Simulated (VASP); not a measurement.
MgSe (relaxed from the rock salt structure, space group Fm-3m) is relaxed at rising pressure, each step from the one before. Symmetry mostly holds the structure type, and other phases were not tried. The mesh follows the cell, and a change of mesh leaves a small step in the series.

Given:

```
CELL_PARAMETERS angstrom
      0.00000     2.72381     2.72381
      2.72381     0.00000     2.72381
      2.72381     2.72381     0.00000
ATOMIC_POSITIONS crystal
  Mg 0.00000 0.00000 0.00000
  Se 0.50000 0.50000 0.50000
```

Method: PBEsol GGA, VASP's PBE PAW potentials (set 64) (plane waves; VASP). Settings: 500 eV cut-off, 8×8×8 Γ-centred mesh, Gaussian smearing of 0.050 eV, potentials Mg Se.

| P (GPa) | V (Å³/atom) | H − H(0) (eV/atom) | space group | k-mesh |
|---|---|---|---|---|
| 0 | 20.21 | 0.000 | Fm-3m | 8×8×8 |
| 5 | … | … | Fm-3m | 9×9×9 |
| 10 | … | … | Fm-3m | 9×9×9 |
| 20 | 16.55 | 2.257 | Fm-3m | 9×9×9 |
| 30 | 15.51 | 3.255 | Fm-3m | 9×9×9 |
| 45 | 14.39 | 4.651 | Fm-3m | 9×9×9 |

Task: What belongs in the gaps?

Result: 
- 5, V (Å³/atom): 18.91
- 5, H − H(0) (eV/atom): 0.609
- 10, V (Å³/atom): 17.94
- 10, H − H(0) (eV/atom): 1.184

Pressures at which the relaxation failed are left out.

The structure was generated: MgSe was put into the rock salt type (Fm-3m), which need not be its known phase.
